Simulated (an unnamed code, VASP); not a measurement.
# WSO (2H-WOS 4 layers, 2H (AA')) in two plane-wave programs, part 3 of 3

Aim: how closely do two programs agree when they are given the same cell, functional and k mesh? The cell is taken from a series of runs on this material, whose earlier steps may have relaxed, scaled, displaced or heated it; both programs get it as it stands.

VASP 6.6.1 and the unnamed code.

So far. Step 4 (Side by side): VASP's last cycles still show a density residual of 2e-03, so its state may not be settled. Where the cell holds vacuum, a pressure given here is an average over it and none of the material.

**5. VASP: single point, PBE, spin-orbit coupling (continued)**

Level of this step: PBE, spin-orbit coupling, no spin polarisation; plane waves and PAW (S, W, O) (VASP).

Numbers of over 12 decimals in the logs are rounded to 6 here.

From OUTCAR (step 5):

```text
  Total       10.3229555     10.3229555      9.0529381     -0.0000000      0.0000000      0.0000000
  in kB       58.9269728     58.9269728     51.6772777     -0.0000000      0.0000000      0.0000000
  external PRESSURE =      56.5104078 kB  Pullay stress =       0.0000000 kB

 POSITION                                       TOTAL-FORCE (eV/Angst)
 -----------------------------------------------------------------------------------
     -0.00000      1.70616      9.00000        -0.000000      0.000000     -0.449020
      0.00000      0.00000     14.44714         0.000000     -0.000000     -0.232956
     -0.00000      1.70616     19.88027        -0.000000      0.000000     -0.226249
      0.00000      0.00000     25.32256         0.000000     -0.000000     -0.193104
      0.00000      0.00000     10.63345         0.000000     -0.000000     -0.348071
     -0.00000      1.70616     16.07547         0.000000     -0.000000     -0.249809
      0.00000      0.00000     21.50858         0.000000     -0.000000     -0.238505
     -0.00000      1.70616     26.95278         0.000000     -0.000000     -0.066460
     -0.00000      1.70616     11.80161         0.000000     -0.000000      0.487560
      0.00000      0.00000     17.24400        -0.000000     -0.000000      0.472373
     -0.00000      1.70616     22.67641        -0.000000      0.000000      0.473777
      0.00000      0.00000     28.11138         0.000000     -0.000000      0.570464
 -----------------------------------------------------------------------------------
    total drift:                                0.000001     -0.000000      0.000518

  FREE ENERGIE OF THE ION-ELECTRON SYSTEM (eV)
  ---------------------------------------------------
[...]
1        0.000   0.000   0.000   0.000
    2        0.000   0.000   0.000   0.000
    3       -0.000   0.000   0.000  -0.000
    4        0.000   0.000   0.000   0.000
    5        0.000   0.000   0.000   0.000
    6        0.000   0.000   0.000   0.000
    7       -0.000  -0.000  -0.000  -0.000
    8       -0.000   0.000   0.000  -0.000
    9       -0.000   0.000   0.000   0.000
   10       -0.000   0.000   0.000  -0.000
   11       -0.000   0.000   0.000  -0.000
   12        0.000   0.000   0.000   0.000
--------------------------------------------------
tot         -0.000   0.000  -0.000   0.000

 magnetization (y)
# of ion       s       p       d       tot
------------------------------------------
    1        0.000   0.000   0.000   0.000
    2        0.000   0.000   0.000   0.000
    3        0.000  -0.000   0.000  -0.000
    4        0.000   0.000   0.000   0.000
    5        0.000  -0.000   0.000  -0.000
    6        0.000   0.000   0.000   0.000
    7        0.000   0.000  -0.000  -0.000
    8        0.000  -0.000   0.000  -0.000
    9        0.000   0.000   0.000   0.000
   10        0.000   0.000   0.000   0.000
   11       -0.000   0.000   0.000  -0.000
   12        0.000   0.000   0.000   0.000
--------------------------------------------------
tot         -0.000   0.000  -0.000   0.000

 magnetization (z)
# of ion       s       p       d       tot
------------------------------------------
    1       -0.000   0.000   0.000  -0.000
    2       -0.000   0.000   0.000  -0.000
    3        0.000  -0.000   0.000  -0.000
    4       -0.000   0.000   0.000  -0.000
    5        0.000   0.000   0.000   0.000
    6        0.000   0.000  -0.000  -0.000
    7        0.000   0.000   0.000   0.000
    8        0.000   0.000   0.000   0.000
    9       -0.000   0.000   0.000   0.000
   10        0.000  -0.000   0.000  -0.000
   11        0.000   0.000   0.000   0.000
   12       -0.000   0.000   0.000  -0.000
--------------------------------------------------
tot         -0.000   0.000   0.000   0.000

[... 1 part as in an earlier step ...]

[... 2 further parts left out ...]
[key lines of the parts left out:]
E-fermi :   2.2372
```

**6. The unnamed code: single point, PBE, spin-orbit coupling**

The same cell, functional, mesh and smearing now go to the unnamed code, which takes its cutoff from its data sets.

The cell is taken from a series of runs on this material, whose earlier steps may have relaxed, scaled, displaced or heated it; both programs get it as it stands.

The input, input.yaml:

```yaml
crystal:
  lattice:
    - [2.9551627573, 0.0, 0.0]
    - [-1.4775813787, 2.5592460202, 0.0]
    - [0.0, 0.0, 37.1113766605]
  atoms:
    - { symbol: S, position: [0.3333333333, 0.6666666667, 0.2425132348] }
    - { symbol: W, position: [0.0, 0.0, 0.2865279898] }
    - { symbol: O, position: [0.3333333333, 0.6666666667, 0.3180052108] }
    - { symbol: S, position: [0.0, 0.0, 0.3892914847] }
    - { symbol: W, position: [0.3333333333, 0.6666666667, 0.4331683754] }
    - { symbol: O, position: [0.0, 0.0, 0.4646554169] }
    - { symbol: S, position: [0.3333333333, 0.6666666667, 0.5356921294] }
    - { symbol: W, position: [0.0, 0.0, 0.5795682401] }
    - { symbol: O, position: [0.3333333333, 0.6666666667, 0.6110365904] }
    - { symbol: S, position: [0.0, 0.0, 0.6823394351] }
    - { symbol: W, position: [0.3333333333, 0.6666666667, 0.7262672939] }
    - { symbol: O, position: [0.0, 0.0, 0.7574867652] }
kpoints:
  mp_grid: { grid: [12, 12, 1] }
  band_path:
    path: [[0, 0, 0], [0.5, 0, 0], [0.33333333, 0.33333333, 0], [0, 0, 0]]
    npoints: 16
hamiltonian:
  xc: pbe
  pseudopotentials: { kind: paw_fr }
magnetization:
  noncollinear: true
  spin_orbit: true
scf:
  occupations: { method: fermi_dirac, width: 0.02585 }
  convergence: { dr2_threshold: 1.0e-09 }
efield:
  axis: 3
  dipole_correction: true
  ramp_position: 0.97
  ramp_width: 0.06
  amplitude: 0
output:
  write_potential: true
  write_density: true
  volumetric_format: npy
```

Started as:

```console
dft run input.yaml --threads 4 --pin off --max-ram 12288MiB --backend cpu --events-out ev --progress --plain --runs-dir out
```

The program printed:

```text
[...]
non-collinear run that drives no moment, with spin-orbit: no starting moment large enough to seed its density (crystal.atoms[].spin), no starting occupations that ask for one, no magnetisation constraint and no magnetic field, so the semilocal B_xc is pinned to zero
Crystal: 12 atoms, lattice volume = 280.673 Å³
[...]
k-point 1: bands = [... 100 lower, 5.6075, 5.6316, 6.2708, 6.2893, 6.7984, 6.8767, 7.1567, 7.1649, ... 20 higher]
  k-point 2: bands = [... 100 lower, 5.0761, 5.0888, 5.7667, 5.7856, 6.6356, 6.6639, 6.9920, 7.1161, ... 20 higher]
  k-point 18: bands = [... 100 lower, 4.6128, 4.9898, 5.2484, 5.6299, 6.3302, 6.3437, 6.9046, 6.9200, ... 20 higher]
[key lines of the parts left out:]
SCF converged after 22 iterations
Magnetization: |M| = 0.0000 μB,  M = (+0.0000, +0.0000, +0.0000) μB
Free energy (F): -47520.714872 eV
Fermi energy:    6.299759 eV
Dipole field:    D = -0.088057 V/Å  (p = -0.136585 e·Å, saw-weighted, corrected)
Work function:   Φ+ = 6.4162 eV   Φ− = 3.1483 eV
```

Elapsed: 7.1 min, on 4 threads of Arm Neoverse V1, shared host; peak memory 3.2 GiB.

**7. Differences**

What differs besides the data sets and the points named for the pairs above, as far as they apply: spin-orbit coupling enters by fully relativistic files in the unnamed code and inside the spheres in VASP; the data sets hold 104 valence electrons in the unnamed code (on its fully relativistic PAW (standard-fr) files) and 72 in VASP. Total energies have different zeros and are not compared.

The two programs side by side:

```csv
quantity,unnamed code,VASP,difference
"work function, lower of the two faces (eV)",3.15,3.13,+0.02
"work function, higher of the two faces (eV)",6.42,6.51,-0.09
```

Where the cell holds vacuum, a pressure given here is an average over it and none of the material.

**8. What came out**

| Item | Value |
| --- | --- |
| difference in work function, higher of the two faces (single point, PBEsol with D3(BJ)) | -0.11 eV |
| difference in work function, higher of the two faces (single point, PBE, spin-orbit coupling) | -0.091 eV |

The difference in work function, higher of the two faces is -0.11 eV (single point, PBEsol with D3(BJ)). The data sets hold unlike numbers of valence electrons (104 in the unnamed code and 72 in VASP), so part of the differences may come from the potentials. How closely two codes agree says nothing of how well the functional describes the real material.

[Lines on the potential files, build, host, timing and source positions are cut from VASP's logs without a mark.]

[Logs are printed without paths, hosts, clocks, repeated set-up lines and the standing remarks that a program may print on its own settings, such as how far it seeks lower states.]

[Hosts, paths, dates, database ids (printed as entryN), source tags and the programs' standing remarks are cut or masked in the printed files.]

[VASP runs that did not converge can be left out without a line of their own.]
